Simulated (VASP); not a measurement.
Calculation: PBEsol GGA, VASP's PBE PAW potentials (set 64) (plane waves; VASP).

The input files of a VASP run:

### POSCAR
```
PbI2
1
    2.2693819954    -3.9306850743     0.0000000000
    2.2693819954     3.9306850743     0.0000000000
    0.0000000000     0.0000000000     7.0320760500
Pb I
1 2
Direct
  0.0000000000   0.0000000000   0.0000000000
  0.3333330000   0.6666670000   0.2655665747
  0.6666670000   0.3333330000   0.7344334253
```

INCAR:
```
ALGO = Normal
EDIFF = 1E-6
EDIFFG = -0.02
ENCUT = 500
GGA = PS
IBRION = 2
ISIF = 3
ISMEAR = 0
LASPH = .TRUE.
LCHARG = .FALSE.
LMAXMIX = 4
LREAL = .FALSE.
LWAVE = .FALSE.
NELM = 100
NSW = 40
PREC = Accurate
PSTRESS = 50
SIGMA = 0.05
SYSTEM = PbI2
```

File KPOINTS:
```
Automatic mesh
0
Gamma
6 6 3
0 0 0
```

POTCAR, in this order: Pb_d I (PBE.64 set). Program: vasp_std.

What VASP printed:

### OSZICAR
```
...
   2 F= -.56297817E+01 E0= -.56297817E+01  d E =-.207496E+00
       N       E                     dE             d eps       ncg     rms          rms(c)
DAV:   1    -0.994689265216E+01   -0.10986E+01   -0.26579E+01   778   0.842E+01    0.499E+00
DAV:   2    -0.927010515829E+01    0.67679E+00   -0.14189E+00   786   0.184E+01    0.195E+00
DAV:   3    -0.912532895173E+01    0.14478E+00   -0.51991E-01   784   0.102E+01    0.683E-01
DAV:   4    -0.912431988528E+01    0.10091E-02   -0.11728E-02   632   0.921E-01    0.635E-01
DAV:   5    -0.912345634588E+01    0.86354E-03   -0.38828E-03   810   0.630E-01    0.251E-01
DAV:   6    -0.912342223237E+01    0.34114E-04   -0.50609E-04   724   0.254E-01    0.429E-02
DAV:   7    -0.912342962766E+01   -0.73953E-05   -0.34470E-05   686   0.436E-02    0.892E-03
DAV:   8    -0.912343182093E+01   -0.21933E-05   -0.23089E-06   676   0.107E-02    0.311E-03
DAV:   9    -0.912343272076E+01   -0.89984E-06   -0.41705E-07   374   0.654E-03
   3 F= -.56977956E+01 E0= -.56977956E+01  d E =-.275509E+00
       N       E                     dE             d eps       ncg     rms          rms(c)
DAV:   1    -0.916427037425E+01   -0.40839E-01   -0.34743E+00   646   0.202E+01    0.114E+00
DAV:   2    -0.913409001805E+01    0.30180E-01   -0.17271E-01   710   0.520E+00    0.444E-01
DAV:   3    -0.912611188176E+01    0.79781E-02   -0.31606E-02   772   0.254E+00    0.190E-01
DAV:   4    -0.912610779600E+01    0.40858E-05   -0.10131E-03   688   0.239E-01    0.141E-01
DAV:   5    -0.912610101010E+01    0.67859E-05   -0.27486E-04   696   0.130E-01    0.601E-02
DAV:   6    -0.912610739086E+01   -0.63808E-05   -0.29537E-05   832   0.393E-02    0.204E-02
DAV:   7    -0.912610563104E+01    0.17598E-05   -0.53280E-06   630   0.160E-02    0.243E-03
DAV:   8    -0.912610536818E+01    0.26286E-06   -0.63046E-07   320   0.104E-02
   4 F= -.57504576E+01 E0= -.57504576E+01  d E =-.526620E-01
       N       E                     dE             d eps       ncg     rms          rms(c)
DAV:   1    -0.943267600922E+01   -0.30657E+00   -0.31486E+01   644   0.591E+01    0.377E+00
DAV:   2    -0.915255578470E+01    0.28012E+00   -0.17225E+00   734   0.163E+01    0.129E+00
DAV:   3    -0.908348342983E+01    0.69072E-01   -0.25952E-01   772   0.732E+00    0.680E-01
DAV:   4    -0.908292711192E+01    0.55632E-03   -0.12100E-02   666   0.839E-01    0.462E-01
DAV:   5    -0.908290689043E+01    0.20221E-04   -0.21209E-03   684   0.400E-01    0.200E-01
DAV:   6    -0.908294438974E+01   -0.37499E-04   -0.35241E-04   898   0.169E-01    0.570E-02
DAV:   7    -0.908293398316E+01    0.10407E-04   -0.54812E-05   628   0.492E-02    0.123E-02
DAV:   8    -0.908293272343E+01    0.12597E-05   -0.61279E-06   692   0.246E-02    0.287E-03
DAV:   9    -0.908293286296E+01   -0.13954E-06   -0.64508E-07   314   0.756E-03
   5 F= -.58543330E+01 E0= -.58543330E+01  d E =-.156537E+00
       N       E                     dE             d eps       ncg     rms          rms(c)
DAV:   1    -0.100193691238E+02   -0.93644E+00   -0.12598E+02   644   0.114E+02    0.982E+00
DAV:   2    -0.887668950984E+01    0.11427E+01   -0.83493E+00   766   0.370E+01    0.270E+00
DAV:   3    -0.862083658978E+01    0.25585E+00   -0.86681E-01   778   0.131E+01    0.189E+00
DAV:   4    -0.860738948004E+01    0.13447E-01   -0.85912E-02   770   0.292E+00    0.120E+00
DAV:   5    -0.860765089809E+01   -0.26142E-03   -0.95641E-03   708   0.890E-01    0.540E-01
DAV:   6    -0.860783846916E+01   -0.18757E-03   -0.19233E-03   926   0.476E-01    0.126E-01
DAV:   7    -0.860781331769E+01    0.25151E-04   -0.19433E-04   636   0.859E-02    0.637E-02
DAV:   8    -0.860781014663E+01    0.31711E-05   -0.19545E-05   744   0.285E-02    0.189E-02
DAV:   9    -0.860780928694E+01    0.85969E-06   -0.47144E-06   520   0.228E-02
   6 F= -.56603801E+01 E0= -.56603801E+01  d E =0.374155E-01
       N       E                     dE             d eps       ncg     rms          rms(c)
DAV:   1    -0.995310449537E+01   -0.13453E+01   -0.85734E+01   662   0.113E+02    0.610E+00
DAV:   2    -0.929265764866E+01    0.66045E+00   -0.45927E+00   688   0.252E+01    0.284E+00
DAV:   3    -0.906434654383E+01    0.22831E+00   -0.66714E-01   794   0.112E+01    0.117E+00
DAV:   4    -0.904878000613E+01    0.15567E-01   -0.51945E-02   930   0.279E+00    0.115E+00
DAV:   5    -0.904775023574E+01    0.10298E-02   -0.18522E-03   736   0.292E-01    0.744E-01
DAV:   6    -0.904725515377E+01    0.49508E-03   -0.26052E-03   904   0.514E-01    0.934E-02
DAV:   7    -0.904725896241E+01   -0.38086E-05   -0.11661E-04   646   0.108E-01    0.513E-02
DAV:   8    -0.904726262608E+01   -0.36637E-05   -0.92734E-06   748   0.359E-02    0.540E-03
DAV:   9    -0.904726344421E+01   -0.81813E-06   -0.11983E-06   384   0.103E-02
   7 F= -.58643116E+01 E0= -.58643116E+01  d E =-.166516E+00
       N       E                     dE             d eps       ncg     rms          rms(c)
DAV:   1    -0.903480591183E+01    0.12457E-01   -0.12969E+00   642   0.125E+01    0.718E-01
DAV:   2    -0.902320323553E+01    0.11603E-01   -0.64358E-02   730   0.318E+00    0.276E-01
DAV:   3    -0.902015215161E+01    0.30511E-02   -0.11891E-02   788   0.158E+00    0.133E-01
DAV:   4    -0.902015433784E+01   -0.21862E-05   -0.37200E-04   652   0.147E-01    0.108E-01
DAV:   5    -0.902015566116E+01   -0.13233E-05   -0.10385E-04   666   0.778E-02    0.392E-02
DAV:   6    -0.902015837488E+01   -0.27137E-05   -0.10818E-05   828   0.258E-02    0.104E-02
DAV:   7    -0.902015715383E+01    0.12210E-05   -0.19284E-06   510   0.102E-02    0.192E-03
DAV:   8    -0.902015690135E+01    0.25248E-06   -0.26044E-07   312   0.590E-03
   8 F= -.58661850E+01 E0= -.58661850E+01  d E =-.168389E+00
       N       E                     dE             d eps       ncg     rms          rms(c)
DAV:   1    -0.942014380298E+01   -0.39999E+00   -0.95473E+00   774   0.474E+01    0.302E+00
DAV:   2    -0.917929550217E+01    0.24085E+00   -0.50357E-01   784   0.106E+01    0.121E+00
DAV:   3    -0.912936451213E+01    0.49931E-01   -0.16669E-01   786   0.561E+00    0.365E-01
DAV:   4    -0.912856069537E+01    0.80382E-03   -0.46349E-03   790   0.635E-01    0.375E-01
DAV:   5    -0.912822690947E+01    0.33379E-03   -0.10123E-03   774   0.304E-01    0.132E-01
DAV:   6    -0.912822128824E+01    0.56212E-05   -0.11916E-04   740   0.978E-02    0.349E-02
DAV:   7    -0.912822225116E+01   -0.96292E-06   -0.96619E-06   648   0.244E-02
   9 F= -.58555092E+01 E0= -.58555092E+01  d E =0.106758E-01
       N       E                     dE             d eps       ncg     rms          rms(c)
DAV:   1    -0.919771712404E+01   -0.69496E-01   -0.42225E+00   774   0.293E+01    0.213E+00
DAV:   2    -0.908362029391E+01    0.11410E+00   -0.24209E-01   786   0.776E+00    0.800E-01
DAV:   3    -0.906183296186E+01    0.21787E-01   -0.74016E-02   786   0.376E+00    0.258E-01
DAV:   4    -0.906148946877E+01    0.34349E-03   -0.21167E-03   790   0.417E-01    0.242E-01
DAV:   5    -0.906139515745E+01    0.94311E-04   -0.56971E-04   784   0.254E-01    0.765E-02
DAV:   6    -0.906140282518E+01   -0.76677E-05   -0.53174E-05   736   0.662E-02    0.228E-02
DAV:   7    -0.906140216412E+01    0.66106E-06   -0.28513E-06   568   0.150E-02
  10 F= -.58693416E+01 E0= -.58693416E+01  d E =-.315658E-02
       N       E                     dE             d eps       ncg     rms          rms(c)
DAV:   1    -0.906225114016E+01   -0.84831E-03   -0.29318E-02   614   0.124E+00    0.107E-01
DAV:   2    -0.906205567701E+01    0.19546E-03   -0.12126E-03   784   0.368E-01    0.672E-02
DAV:   3    -0.906193131994E+01    0.12436E-03   -0.13555E-04   718   0.152E-01    0.304E-02
DAV:   4    -0.906191173252E+01    0.19587E-04   -0.46320E-05   844   0.845E-02    0.572E-03
DAV:   5    -0.906191187135E+01   -0.13882E-06   -0.37778E-06   532   0.178E-02
  11 F= -.58694961E+01 E0= -.58694961E+01  d E =-.154530E-03
```

OUTCAR:
```
------------------------ aborting loop because EDIFF is reached ----------------------------------------
  FORCE on cell =-STRESS in cart. coord.  units (eV):
  Direction    XX          YY          ZZ          XY          YZ          ZX
  --------------------------------------------------------------------------------------
  Total        3.1626833      3.1626838      3.2215012      0.0000000     -0.0000000     -0.0000000
  in kB       49.5343267     49.5343345     50.4555394      0.0000000     -0.0000000     -0.0000000
  external PRESSURE =      -0.1585998 kB  Pullay stress =      50.0000000 kB
  volume of cell :      102.30
      direct lattice vectors                 reciprocal lattice vectors
     2.115389528 -3.663962426  0.000000000     0.236363087 -0.136464282  0.000000000
     2.115389528  3.663962426 -0.000000000     0.236363087  0.136464282 -0.000000000
     0.000000000  0.000000000  6.599160177     0.000000000  0.000000000  0.151534434
  FREE ENERGIE OF THE ION-ELECTRON SYSTEM (eV)
  ---------------------------------------------------
  free  energy   TOTEN  =        -9.0619118713 eV

  energy  without entropy=       -9.0619118713  energy(sigma->0) =       -9.06191187
  enthalpy is  TOTEN    =        -5.8694960911 eV   P V=        3.1924157803

 reached required accuracy - stopping structural energy minimisation
```
(Selected blocks of OUTCAR.)

### CONTCAR
```
PbI2
   1.00000000000000
     2.1153895277502293   -3.6639624264603312    0.0000000000000000
     2.1153895277502293    3.6639624264603312   -0.0000000000000000
     0.0000000000000000    0.0000000000000000    6.5991601773827480
  Pb              I
     1     2
Direct
     0.0000000000000000    0.0000000000000000    0.0000000000000000
     0.3333330000000032    0.6666669999999968    0.2948471068081816
     0.6666669999999968    0.3333330000000032    0.7051528931918185
```

Energy and stress use the plane-wave basis of the starting cell. Without a dispersion term in the relaxation, distances and binding between the weakly bound layers, chains or molecules are unreliable, and so is what depends on them.

The compound is PbI2 in the 1T layered structure. This run relaxes it under an external pressure of 5 GPa. Symmetry was kept, so distortions that lower it aren't found.
